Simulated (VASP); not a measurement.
A periodic (110) film of InP (zinc blende) under biaxial in-plane strain, normal axis and ions relaxed with LDA. Gaps from LDA in VASP (PAW), over mesh and path in the film cell's folded zone.

Unless said otherwise, spin-orbit coupling is left out, though it shifts the bands of the heavy elements here.

```
strain (%)  gap (eV)
----------  --------
-1             0.625
+0             0.592
+1             0.464
```

Task: Take the slope on the side of tension and predict the gap at +3 %.

Result: The slope is -0.128 eV per cent, which gives 0.592 + (-0.128)(+3) = 0.21 eV. The run gave 0.16 eV, -0.05 eV from the line, so the dependence isn't quite linear over this range.

The compound is InP in the zinc blende structure.
